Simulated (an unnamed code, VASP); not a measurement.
**GaH3: VASP beside the unnamed code**

Aim: how closely do two programs agree when they are given the same cell, functional and k mesh? The cell is generated by rule, not measured, and may not be a known phase. The cell is taken from a series of runs on this material, whose earlier steps may have relaxed, scaled, displaced or heated it; both programs get it as it stands.

Program: the unnamed code. Level of theory: plane waves, with VASP 6.6.1 beside it; LDA. Results are calculated unless marked as measured.

The structure was built from a prototype and need not be the compound's stable phase.

### 1. The starting structure

Symmetry: P4/mbm, No. 127, tetragonal system. Conventional cell: a = 4.642 Å, b = 4.642 Å, c = 3.441 Å, α = 90.00°, β = 90.00°, γ = 90.00°. Nearest to Ga lie 6 H at 1.72 to 1.73 Å. Nearest to H lie 2 Ga at 1.72 Å. Nearest to H lie 2 Ga at 1.73 Å. Farther neighbours are not listed.

### 2. The unnamed code: zone-centre phonons, LDA

The unnamed code runs on its default PAW (the set named soft_2) files.

Second derivatives magnify differences that forces hide, and they need a tight electronic threshold.

input.yaml reads:

```yaml
crystal:
  lattice:
    - [4.6421991451, 0.0, 0.0]
    - [0.0, 4.6421991451, 0.0]
    - [0.0, 0.0, 3.4413385079]
  atoms:
    - { symbol: Ga, position: [0.0, 0.0, 0.0] }
    - { symbol: Ga, position: [0.5, 0.5, 0.0] }
    - { symbol: H, position: [0.0, 0.0, 0.5] }
    - { symbol: H, position: [0.5, 0.5, 0.5] }
    - { symbol: H, position: [0.1669141345, 0.3330858655, 0.0] }
    - { symbol: H, position: [0.8330858655, 0.6669141345, 0.0] }
    - { symbol: H, position: [0.3330858655, 0.8330858655, 0.0] }
    - { symbol: H, position: [0.6669141345, 0.1669141345, 0.0] }
kpoints:
  mp_grid: { grid: [8, 8, 10] }
hamiltonian:
  xc: lda
scf:
  occupations: { method: methfessel_paxton, width: 0.15 }
output:
  eigenvalues: true
phonons:
  method: dfpt
```

On the command line:

```sh
dft run input.yaml --threads 4 --pin off --max-ram 7168MiB --backend cpu --events-out ev --progress --plain --runs-dir out
```

Numbers of over 12 decimals in the logs are rounded to 6 here.

The log of the run:

```text
zone centre: on kpoints.mp_grid the ground state, and the responses unless they are solved on pairs of k-points, stand on 204 of the mesh's 640 k-points, reduced under 2 symmetry operations, with k and −k counted as one. Each operation leaves every solved displacement unchanged or reverses it
Engine: dft, aarch64-unknown-linux-gnu
Pseudopotentials: kind: paw
Pseudopotential: Ga, paw, valence charge 13, recommended cutoff 420 eV (normal), Ga.paw
Pseudopotential: H, paw, valence charge 1, recommended cutoff 420 eV (normal), H.paw
Functional definition: SPW92
  exchange = slater_x
  correlation = pw_c
Crystal: 8 atoms, lattice volume = 74.161 Å³
Basis set: ecut = 420 eV, 1451 PW (Γ), exchange–correlation on 64×64×48 points (8 copies of the dense FFT grid, shifted against one another)
Bands: 24, of which v1, the nominal top of the filled ones, is band 16 counted from 1 (15 counted from 0)
Symmetry: 16 space group operations
k-points: 204 of 640 (irreducible under 2 space group operations, time reversal used)
Non-local potential: Ga, projectors of the file, l = 0: 2, l = 1: 2, l = 2: 3, l = 3: 1
Non-local potential: H, projectors of the file, l = 0: 2, l = 1: 1
PAW form: soft (Blöchl's): semilocal exchange-correlation on the pseudo side does not see the compensation charge
PAW frozen core: Ga, regenerated for the run's functional, and the local potential with it (the file was generated under x = pbe(κ = 0.804, μ = 0.219515), c = pbe(β = 0.066725))
PAW one-centre angular grid: Ga, 590 points (default); XC on 64 Gauss nodes
PAW one-centre angular grid: H, 110 points (default); XC on 64 Gauss nodes
Initial density: superposition of atomic densities (neutral atoms: chi_scale 0, normalization atom), corrected by the library's trained network
Initial wavefunctions: pseudopotential atomic-orbital guess
Functional: x = slater, c = lda
SCF iter   1: F=—  HF=-7505.845482 eV  |F-HF|=—  |Δ(HF+E_count)|=         —  Δρ=1.56e-2  dr2=1.03e-1  ethr=1.77e-3  ⟨swp⟩=5.1  Hψ=20411  notcnv=0  defer=30
preconditioner: auto → LDOS  [metal: Δε(μ)=0.055 eV  Ē_g=17.355 eV  σ=0.150 eV  W_gap=0.30  n_scr=18 (ndim 8)  ℏωp=24.4 eV  f_vac=0.096  D(μ)=0.88/eV (n_scr^D=4)  β→1.0]
SCF iter   2: F=—  HF=-7505.813487 eV  |F-HF|=—  |Δ(HF+E_count)|=   3.20e-2  S|Δr|=    0.00e0  Δρ=3.16e-3  dr2=3.83e-3  ethr=3.22e-4  ⟨swp⟩=2.0  Hψ=9802  notcnv=0  defer=46
SCF iter   3: F=—  HF=-7505.816657 eV  |F-HF|=—  |Δ(HF+E_count)|=   3.17e-3  S|Δr|=    0.00e0  Δρ=3.87e-3  dr2=5.96e-3  ethr=1.20e-5  ⟨swp⟩=2.0  Hψ=8564  notcnv=0  defer=46
SCF iter   4: F=—  HF=-7505.809897 eV  |F-HF|=—  |Δ(HF+E_count)|=   6.76e-3  S|Δr|=    0.00e0  Δρ=1.53e-4  dr2=1.15e-5  ethr=1.20e-5  ⟨swp⟩=2.0  Hψ=7647  notcnv=0  defer=46
SCF iter   5: F=—  HF=-7505.809891 eV  |F-HF|=—  |Δ(HF+E_count)|=   6.80e-6  S|Δr|=    0.00e0  Δρ=6.37e-6  dr2=1.32e-8  ethr=3.59e-8  ⟨swp⟩=2.0  Hψ=7647  notcnv=0  defer=46
SCF iter   6: F=—  HF=-7505.809891 eV  |F-HF|=—  |Δ(HF+E_count)|=   9.11e-7  S|Δr|=    0.00e0  Δρ=4.88e-7  dr2=1.06e-10  ethr=4.12e-11  ⟨swp⟩=3.1  Hψ=8090  notcnv=0  defer=46
SCF iter   7: F=-7505.809891 eV  HF=-7505.809891 eV  |F-HF|=3.64e-12  |Δ(HF+E_count)|=    0.00e0  S|Δr|=    0.00e0  Δρ=3.09e-8  dr2=5.27e-13  ethr=1.00e-12  ⟨swp⟩=10.2  Hψ=24568  notcnv=0
SCF 1 converged in 7 iterations: F = -7505.809891 eV  dr2 = 5.27e-13
  greatest PAW one-centre occupation: 0.995 electrons in one spin orbital (limit 2), on the Ga atom at site 0 (counted from 0), in its partial waves of l = 2
DFPT response loops at Γ: preconditioner auto → Kerker (q_TF=auto, 2.372 Å⁻¹) (partly filled bands, converged f_vac=0.074); β = 1.00, the filter's whole step (`scf.mixing.beta` (0.50) is not read by the response loops under this deck's `scf.mixing.preconditioner`; to damp them name `kerker` or `kerker_dos`, under which they read `scf.mixing.beta`, and type it under 1.00, their step now; both keys bind the ground state too); Broyden in place of MSR1
SCF converged after 7 iterations
Stability not checked: this state was not tested for a lower state beside it, because cold or Methfessel-Paxton smearing, or corrected tetrahedra, fill the levels in a way that the test cannot read (fill_not_monotonic; see scf.lower_state_search)
Free energy (F): -7505.809891 eV
Harris-Foulkes:  -7505.809891 eV  (|F-HF|=3.64e-12)
Internal energy: -7505.809484 eV  (E = F + TS)
E sigma→0 (E₀):  -7505.809790 eV
Entropy (-TS):   -0.000408 eV (-0.051 meV/atom)
Fermi energy:    3.612529 eV
--- Per-component energies (eV) ---
  E_band       = -237.964998
  E_kinetic    = 311.499025
  E_local      = -4569.075053  (includes V_loc(G=0)·N_el)
  E_nonlocal   = 863.190526
  E_hartree    = 2087.676811
  E_xc         = -189.308053
  E_vxc        = -184.795592  (∫ρ·V_xc dr)
  E_paw        = -3830.026068  (= ΣΔE_a)
  E_vpaw       = -834.130217  (= ΣTr[D̂ρ^β])
  E_aug_tail   = -0.007311  (compensation charges beyond the density's cutoff)
  E_ewald      = -2183.216321
  E_core_change = 3.456960  (= ΣΔE_core)
  E_smearing   = -0.000408  (= −TS)
  E_closure    = 0.000000  (closes the sum)
  Σ components = -7505.809891   (vs F -7505.809891, Δ=0.00e0)
--- Band table (eV; the first three rows and the last of 204) ---
  k-point 0: bands = [... 12 lower, -0.8764, -0.8764, 2.4343, 3.5188, 7.1380, 7.5128, 7.5128, 9.2716, ... 4 higher]
  k-point 1: bands = [... 12 lower, -0.8225, -0.8225, 2.4811, 2.6887, 7.5173, 7.5998, 7.5998, 7.6734, ... 4 higher]
  k-point 2: bands = [... 12 lower, -0.6762, -0.6762, 1.1237, 2.6089, 5.3658, 7.8453, 7.8453, 8.4893, ... 4 higher]
  k-point 203: bands = [... 12 lower, -1.7977, -1.7977, -1.2662, -1.2662, 7.0082, 7.0082, 9.4919, 9.4919, ... 4 higher]
--- Phonons (Γ-DFPT): 6 representative perturbations + reference, on 204 of 640 k-points (Σ response iterations 22) ---
  k mesh reduced under 2 symmetry operations, with k and −k counted as one. Each operation leaves every solved displacement unchanged or reverses it
  ASR residual: 2.021e-5 → 0.000e0 eV/Å²; symmetrization residual: 5.183e-6 eV/Å²
  ASR residual per site (eV/Å²): 1.48e-5 1.48e-5 2.02e-5 2.02e-5 2.93e-6 2.93e-6 2.93e-6 2.93e-6
  Γ frequencies (cm⁻¹): 0.00 0.00 0.00 71.83 131.91 131.91 344.19 412.88 412.88 528.95 586.95 586.95 638.97 638.97 670.85 731.56 731.56 903.72 1129.12 1560.82 1560.82 1638.56 1657.84 1659.33
  non-analytic LO–TO correction: not included (Born effective charges unavailable; polar crystals: no LO–TO splitting at Γ)
```

Wall time 44 s (4 threads of Arm Neoverse V2, shared host); peak memory 1.2 GiB.

### 3. VASP: zone-centre phonons, LDA

The same cell, functional (in two slightly different forms), mesh and smearing now go to VASP, with its own data sets.

Lines of VASP's logs that name or quote its potential files are left out.

INCAR reads:

```
SYSTEM = GaH3
PREC = Accurate
ENCUT = 500
EDIFF = 1E-08
NELM = 120
ISMEAR = 1
SIGMA = 0.15
LREAL = .FALSE.
ALGO = Normal
GGA = PW92
NBANDS = 24
LORBIT = 11
LWAVE = .FALSE.
LCHARG = .FALSE.
ISIF = 2
IBRION = 8
LASPH = .TRUE.
GGA_COMPAT = .FALSE.
KPAR = 2
```

POSCAR reads:

```
GaH3
1.0
    4.6421991451      0.0000000000      0.0000000000
    0.0000000000      4.6421991451      0.0000000000
    0.0000000000      0.0000000000      3.4413385079
Ga H
2 6
Direct
    0.0000000000      0.0000000000      0.0000000000
    0.5000000000      0.5000000000      0.0000000000
    0.0000000000      0.0000000000      0.5000000000
    0.5000000000      0.5000000000      0.5000000000
    0.1669141345      0.3330858655      0.0000000000
    0.8330858655      0.6669141345      0.0000000000
    0.3330858655      0.8330858655      0.0000000000
    0.6669141345      0.1669141345      0.0000000000
```

KPOINTS reads:

```
Automatic mesh
0
Gamma
8 8 10
0 0 0
```

The projector-augmented-wave data sets are Ga_d and H (LDA family, release 64).

On the command line:

```sh
mpirun -np 2 vasp_std
```

The log of the run:

```text
[banner, memory and clock lines left out]
running    2 mpi-ranks, on    1 nodes
 distrk:  each k-point on    1 cores,    2 groups
 distr:  one band on    1 cores,    1 groups

 POSCAR found type information on POSCAR GaH
 POSCAR found :  2 types and       8 ions
|                                                                             |
|               ----> ADVICE to this user running VASP <----                  |
|                                                                             |
|     You enforced a specific xc type in the INCAR file but a different       |
|     [... a line on the potential file left out ...]
|     I HOPE YOU KNOW WHAT YOU ARE DOING!                                     |
|                                                                             |

 LDA part: xc-table for (Slater(with rela. corr.)+PW92), standard interpolation
 POSCAR, INCAR and KPOINTS ok, starting setup
 FFT: planning ... GRIDC
 FFT: planning ... GRID_SOFT
 FFT: planning ... GRID
 WAVECAR not read
 entering main loop
       N       E                     dE             d eps       ncg     rms          rms(c)
DAV:   1     0.178979647908E+03    0.17898E+03   -0.15190E+04  4528   0.194E+03
DAV:   2    -0.695787784071E+01   -0.18594E+03   -0.17610E+03  4688   0.417E+02
DAV:   3    -0.270864108714E+02   -0.20129E+02   -0.19989E+02  5344   0.110E+02
DAV:   4    -0.275777170594E+02   -0.49131E+00   -0.49109E+00  4736   0.191E+01
DAV:   5    -0.275861599359E+02   -0.84429E-02   -0.84421E-02  5400   0.246E+00    0.670E+00
DAV:   6    -0.265889589332E+02    0.99720E+00   -0.74972E-01  6304   0.134E+01    0.336E+00
DAV:   7    -0.262816599751E+02    0.30730E+00   -0.54122E-01  5904   0.511E+00    0.481E-01
DAV:   8    -0.262792812822E+02    0.23787E-02   -0.67382E-02  5304   0.340E+00    0.266E-01
DAV:   9    -0.262797424016E+02   -0.46112E-03   -0.62871E-03  5664   0.111E+00    0.931E-02
DAV:  10    -0.262795959393E+02    0.14646E-03   -0.15638E-03  5712   0.582E-01    0.255E-02
DAV:  11    -0.262795973566E+02   -0.14173E-05   -0.14566E-04  5144   0.146E-01    0.383E-03
DAV:  12    -0.262795990820E+02   -0.17254E-05   -0.19745E-05  6280   0.368E-02    0.437E-03
DAV:  13    -0.262795986713E+02    0.41065E-06   -0.27979E-06  5360   0.215E-02    0.639E-04
DAV:  14    -0.262795986756E+02   -0.42810E-08   -0.21940E-07  5064   0.359E-03    0.264E-04
DAV:  15    -0.262795986808E+02   -0.51359E-08   -0.23787E-08  4552   0.188E-03
   1 F= -.26279599E+02 E0= -.26279419E+02  d E =-.539371E-03
 Linear response reoptimize wavefunctions to high precision
DAV:   1    -0.262795986798E+02    0.97134E-09   -0.41420E-09  3504   0.983E-04
DAV:   2    -0.262795986799E+02   -0.79126E-10   -0.57208E-10  2800   0.189E-04
 Linear response DOF=           6
 Linear response progress:
  Degree of freedom:   1/  6
       N       E                     dE             d eps       ncg     rms          rms(c)
RMM:   1    -0.171562879599E+00   -0.17156E+00    0.11460E-01 12338   0.663E+00
RMM:   2    -0.170293284167E+00    0.12696E-02   -0.37243E-02 18053   0.121E+00    0.672E-02
RMM:   3    -0.170117828496E+00    0.17546E-03   -0.54645E-03 19139   0.402E-01    0.389E-02
RMM:   4    -0.169920372798E+00    0.19746E-03   -0.78212E-04 19756   0.130E-01    0.746E-03
RMM:   5    -0.169897588307E+00    0.22784E-04   -0.21483E-04 20579   0.412E-02    0.261E-03
RMM:   6    -0.169879959056E+00    0.17629E-04   -0.69836E-05 20518   0.145E-02    0.716E-04
RMM:   7    -0.169877782336E+00    0.21767E-05   -0.48854E-05 20542   0.529E-03    0.227E-04
RMM:   8    -0.169874362586E+00    0.34197E-05   -0.11722E-05 20620   0.208E-03    0.568E-05
RMM:   9    -0.169874310914E+00    0.51672E-07   -0.98908E-06 20653   0.818E-04    0.127E-05
RMM:  10    -0.169873746901E+00    0.56401E-06   -0.40944E-06 20792   0.348E-04    0.549E-06
RMM:  11    -0.169873483491E+00    0.26341E-06   -0.16452E-06 20713   0.157E-04    0.352E-06
RMM:  12    -0.169873403685E+00    0.79806E-07   -0.10702E-06 20294   0.791E-05    0.814E-07
RMM:  13    -0.169873348569E+00    0.55116E-07   -0.50466E-07 20688   0.448E-05    0.708E-07
RMM:  14    -0.169873317810E+00    0.30759E-07   -0.20216E-07 20514   0.299E-05    0.178E-07
RMM:  15    -0.169873312880E+00    0.49301E-08   -0.15611E-07 20171   0.230E-05    0.940E-08
 first order change of Fermi-energy  -0.23145E-04
 force on displaced ion       1 direction 1 :  -9.267   0.007   0.000
 Linear response progress:
  Degree of freedom:   2/  6
       N       E                     dE             d eps       ncg     rms          rms(c)
RMM:   1    -0.164414613249E+00   -0.16441E+00    0.95985E-02  6548   0.662E+00
RMM:   2    -0.165489969727E+00   -0.10754E-02   -0.25384E-02  9196   0.103E+00    0.596E-02
RMM:   3    -0.165906774863E+00   -0.41681E-03   -0.42035E-03  9881   0.360E-01    0.366E-02
RMM:   4    -0.165971532325E+00   -0.64757E-04   -0.37924E-04 10014   0.111E-01    0.426E-03
RMM:   5    -0.165944888315E+00    0.26644E-04   -0.33877E-05 10391   0.351E-02    0.263E-03
RMM:   6    -0.165915931266E+00    0.28957E-04   -0.36372E-06 10278   0.119E-02    0.525E-04
RMM:   7    -0.165922914111E+00   -0.69828E-05   -0.61385E-07 10167   0.434E-03    0.220E-04
RMM:   8    -0.165921118319E+00    0.17958E-05   -0.11604E-07 10395   0.166E-03    0.551E-05
RMM:   9    -0.165921060694E+00    0.57625E-07   -0.28583E-08 10598   0.656E-04    0.114E-05
RMM:  10    -0.165920897757E+00    0.16294E-06   -0.40591E-09 10640   0.269E-04    0.793E-06
RMM:  11    -0.165920744690E+00    0.15307E-06   -0.16172E-09 10242   0.120E-04    0.111E-06
RMM:  12    -0.165920729770E+00    0.14920E-07    0.23955E-09 10648   0.604E-05    0.698E-07
RMM:  13    -0.165920715045E+00    0.14725E-07    0.28055E-09 10517   0.358E-05    0.235E-07
RMM:  14    -0.165920715187E+00   -0.14174E-09    0.22638E-09 10137   0.253E-05    0.830E-08
 first order change of Fermi-energy  -0.13524E-03
 force on displaced ion       1 direction 3 :   0.000   0.000  -4.603
 Linear response progress:
  Degree of freedom:   3/  6
       N       E                     dE             d eps       ncg     rms          rms(c)
RMM:   1    -0.159432145889E-01   -0.15943E-01   -0.98435E-03 17855   0.468E-01
RMM:   2    -0.154436480523E-01    0.49957E-03   -0.43151E-04 17642   0.112E-01    0.785E-02
RMM:   3    -0.157114783429E-01   -0.26783E-03   -0.75485E-05 18811   0.406E-02    0.449E-02
RMM:   4    -0.162196450443E-01   -0.50817E-03   -0.57254E-05 18543   0.303E-02    0.430E-03
RMM:   5    -0.162706666830E-01   -0.51022E-04   -0.21960E-06 18300   0.821E-03    0.583E-04
RMM:   6    -0.162656318384E-01    0.50348E-05   -0.16366E-07 19632   0.236E-03    0.330E-04
RMM:   7    -0.162657380392E-01   -0.10620E-06   -0.20765E-08 19371   0.697E-04    0.755E-05
RMM:   8    -0.162663174035E-01   -0.57936E-06   -0.22906E-09 18955   0.241E-04    0.340E-05
RMM:   9    -0.162663374595E-01   -0.20056E-07    0.39590E-10 19904   0.778E-05    0.982E-06
RMM:  10    -0.162663312599E-01    0.61996E-08   -0.74491E-11 19774   0.274E-05    0.250E-06
 first order change of Fermi-energy   0.56137E-05
 force on displaced ion       3 direction 1 :  -1.124   0.000   0.000
 Linear response progress:
  Degree of freedom:   4/  6
       N       E                     dE             d eps       ncg     rms          rms(c)
RMM:   1    -0.190274085844E-01   -0.19027E-01   -0.94237E-03  9269   0.790E-01
RMM:   2    -0.172493684400E-01    0.17780E-02   -0.10268E-03  9472   0.139E-01    0.134E-01
RMM:   3    -0.173779623665E-01   -0.12859E-03   -0.31578E-04  8935   0.966E-02    0.693E-02
RMM:   4    -0.180092347498E-01   -0.63127E-03   -0.21417E-04  9521   0.807E-02    0.965E-03
RMM:   5    -0.181127641810E-01   -0.10353E-03   -0.10768E-05  9875   0.184E-02    0.681E-04
RMM:   6    -0.181174019436E-01   -0.46378E-05   -0.11623E-06  9751   0.505E-03    0.389E-04
RMM:   7    -0.181164777705E-01    0.92417E-06   -0.21501E-07  9881   0.177E-03    0.168E-04
RMM:   8    -0.181176660490E-01   -0.11883E-05   -0.44650E-08  9471   0.614E-04    0.338E-05
RMM:   9    -0.181176247427E-01    0.41306E-07   -0.10691E-08 10169   0.209E-04    0.201E-05
RMM:  10    -0.181174818830E-01    0.14286E-06   -0.26537E-09 10017   0.825E-05    0.350E-06
RMM:  11    -0.181174765246E-01    0.53585E-08   -0.13371E-09 10101   0.270E-05    0.220E-06
 first order change of Fermi-energy   0.10190E-03
 force on displaced ion       3 direction 3 :   0.000   0.000  -9.714
 Linear response progress:
  Degree of freedom:   5/  6
       N       E                     dE             d eps       ncg     rms          rms(c)
RMM:   1    -0.187095490244E-01   -0.18710E-01   -0.16737E-02 24964   0.903E-01
RMM:   2    -0.164983430944E-01    0.22112E-02   -0.26082E-03 16594   0.370E-01    0.110E-01
RMM:   3    -0.164648312864E-01    0.33512E-04    0.11071E-03 16940   0.172E-01    0.593E-02
RMM:   4    -0.170907172590E-01   -0.62589E-03   -0.64176E-06 18466   0.781E-02    0.124E-02
RMM:   5    -0.172310259648E-01   -0.14031E-03    0.51438E-05 19172   0.219E-02    0.334E-03
RMM:   6    -0.172637180336E-01   -0.32692E-04    0.28793E-05 17987   0.692E-03    0.647E-04
RMM:   7    -0.172689486622E-01   -0.52306E-05    0.15816E-05 19291   0.261E-03    0.247E-04
RMM:   8    -0.172704479879E-01   -0.14993E-05    0.55754E-06 20136   0.854E-04    0.673E-05
RMM:   9    -0.172711717548E-01   -0.72377E-06    0.20614E-06 19995   0.268E-04    0.204E-05
RMM:  10    -0.172712444038E-01   -0.72649E-07    0.87756E-07 19373   0.116E-04    0.567E-06
RMM:  11    -0.172712985819E-01   -0.54178E-07    0.39986E-07 19796   0.494E-05    0.205E-06
RMM:  12    -0.172713253125E-01   -0.26731E-07    0.15875E-07 19521   0.218E-05    0.696E-07
RMM:  13    -0.172713305785E-01   -0.52660E-08    0.65111E-08 18257   0.118E-05    0.294E-07
 first order change of Fermi-energy  -0.16558E+00
 force on displaced ion       5 direction 1 :  -5.090  -2.795   0.000
 Linear response progress:
  Degree of freedom:   6/  6
       N       E                     dE             d eps       ncg     rms          rms(c)
RMM:   1    -0.156278266150E-01   -0.15628E-01   -0.97793E-03 18005   0.512E-01
RMM:   2    -0.151118198629E-01    0.51601E-03   -0.46615E-04 15115   0.132E-01    0.778E-02
RMM:   3    -0.153840745806E-01   -0.27225E-03   -0.72035E-05 17308   0.446E-02    0.448E-02
RMM:   4    -0.159118663585E-01   -0.52779E-03   -0.50515E-05 16932   0.289E-02    0.279E-03
RMM:   5    -0.159463009018E-01   -0.34435E-04   -0.13919E-06 17637   0.657E-03    0.696E-04
RMM:   6    -0.159391359146E-01    0.71650E-05   -0.85467E-08 17744   0.165E-03    0.237E-04
RMM:   7    -0.159400631329E-01   -0.92722E-06   -0.12028E-08 17974   0.508E-04    0.404E-05
RMM:   8    -0.159395688928E-01    0.49424E-06   -0.22544E-09 17767   0.162E-04    0.121E-05
RMM:   9    -0.159395516317E-01    0.17261E-07   -0.58413E-10 17838   0.599E-05    0.283E-06
RMM:  10    -0.159395676573E-01   -0.16026E-07   -0.34229E-10 17604   0.229E-05    0.690E-07
RMM:  11    -0.159395680090E-01   -0.35174E-09   -0.27083E-10 17251   0.937E-06    0.388E-07
 first order change of Fermi-energy  -0.72812E-04
 force on displaced ion       5 direction 3 :  -0.001   0.001  -1.275
 Linear response finished
```

Hardware: 2 MPI ranks of Intel Xeon Platinum 8259CL at 2.50GHz (Skylake/Cascade Lake), shared host.

(Continued in part 2 of 2.)

[Lines on the potential files, build, host, timing and source positions are cut from VASP's logs without a mark.]

[Logs are printed without paths, hosts, clocks, repeated set-up lines and the standing remarks that a program may print on its own settings, such as how far it seeks lower states.]

[Hosts, paths, dates, database ids (printed as entryN), source tags and the programs' standing remarks are cut or masked in the printed files.]

[VASP runs that did not converge can be left out without a line of their own.]
